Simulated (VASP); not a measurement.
Computed with PBE GGA, VASP's PBE PAW potentials (set 64) (plane waves; VASP).

VASP input:

### POSCAR
```
CdS
5.8767610
  0.0000000000   0.5000000130   0.5000000130
  0.5000000130   0.0000000000   0.5000000130
  0.5000000130   0.5000000130   0.0000000000
Cd S
1 1
direct
  0.0000000000   0.0000000000   0.0000000000
  0.2500000000   0.2500000000   0.2500000000
```

**INCAR**
```
NELM = 100   # most electronic steps
ENCUT = 520   # plane-wave cut-off (eV)
LREAL = .False.   # projection in real space or not
EDIFF = 1E-6
GGA = PE
SIGMA = 0.05
LCHARG = .False.
LMAXMIX = 4   # l cut-off of mixed one-centre charges
LWAVE = .True.
SYSTEM = CdS
PREC = Accurate
ALGO = Normal   # blocked Davidson
ISMEAR = 0   # Gaussian
LASPH = .True.
```

KPOINTS:
```
Automatic mesh
0
Gamma
6 6 6
0 0 0
```

POTCAR, in this order: Cd S (PBE.64 set). Program: vasp_std.

What VASP printed:

**OSZICAR**
```
       N       E                     dE             d eps       ncg     rms          rms(c)
DAV:   1     0.110398687904E+03    0.11040E+03   -0.89809E+03   424   0.124E+03
DAV:   2    -0.187915618620E+01   -0.11228E+03   -0.10807E+03   486   0.299E+02
DAV:   3    -0.665103896320E+01   -0.47719E+01   -0.47630E+01   486   0.639E+01
DAV:   4    -0.668519969083E+01   -0.34161E-01   -0.34157E-01   496   0.548E+00
DAV:   5    -0.668570891612E+01   -0.50923E-03   -0.50922E-03   491   0.642E-01    0.801E+00
DAV:   6    -0.615462112885E+01    0.53109E+00   -0.10531E+00   588   0.140E+01    0.634E+00
DAV:   7    -0.613636548809E+01    0.18256E-01   -0.21373E-01   436   0.370E+00    0.317E+00
DAV:   8    -0.613661952719E+01   -0.25404E-03   -0.20803E-02   441   0.219E+00    0.296E-01
DAV:   9    -0.613640813063E+01    0.21140E-03   -0.29040E-03   481   0.898E-01    0.778E-02
DAV:  10    -0.613656516550E+01   -0.15703E-03   -0.30859E-04   426   0.184E-01    0.796E-02
DAV:  11    -0.613664750993E+01   -0.82344E-04   -0.12481E-04   434   0.126E-01    0.207E-02
DAV:  12    -0.613663771644E+01    0.97935E-05   -0.50816E-05   494   0.102E-01    0.856E-03
DAV:  13    -0.613663895211E+01   -0.12357E-05   -0.52429E-06   416   0.175E-02    0.656E-03
DAV:  14    -0.613663888160E+01    0.70507E-07   -0.10299E-07   223   0.296E-03
   1 F= -.61366389E+01 E0= -.61366389E+01  d E =-.231434E-11
```

**OUTCAR**
```
------------------------ aborting loop because EDIFF is reached ----------------------------------------
  FORCE on cell =-STRESS in cart. coord.  units (eV):
  Direction    XX          YY          ZZ          XY          YZ          ZX
  --------------------------------------------------------------------------------------
  Total        0.5609998      0.5609998      0.5609998     -0.0000000     -0.0000000     -0.0000000
  in kB       17.7141032     17.7141032     17.7141032     -0.0000000     -0.0000000     -0.0000000
  external PRESSURE =      17.7141032 kB  Pullay stress =       0.0000000 kB
  volume of cell :       50.74
      direct lattice vectors                 reciprocal lattice vectors
     0.000000000  2.938380577  2.938380577    -0.170161756  0.170161756  0.170161756
     2.938380577  0.000000000  2.938380577     0.170161756 -0.170161756  0.170161756
     2.938380577  2.938380577  0.000000000     0.170161756  0.170161756 -0.170161756
  FREE ENERGIE OF THE ION-ELECTRON SYSTEM (eV)
  ---------------------------------------------------
  free  energy   TOTEN  =        -6.1366388816 eV

  energy  without entropy=       -6.1366388816  energy(sigma->0) =       -6.13663888
```
(Selected blocks of OUTCAR.)

The compound is CdS in the zinc blende structure, a metastable form; wurtzite is the usual one. The cell isn't relaxed at this level: the positive pressure shows that it is smaller than PBE's equilibrium cell.
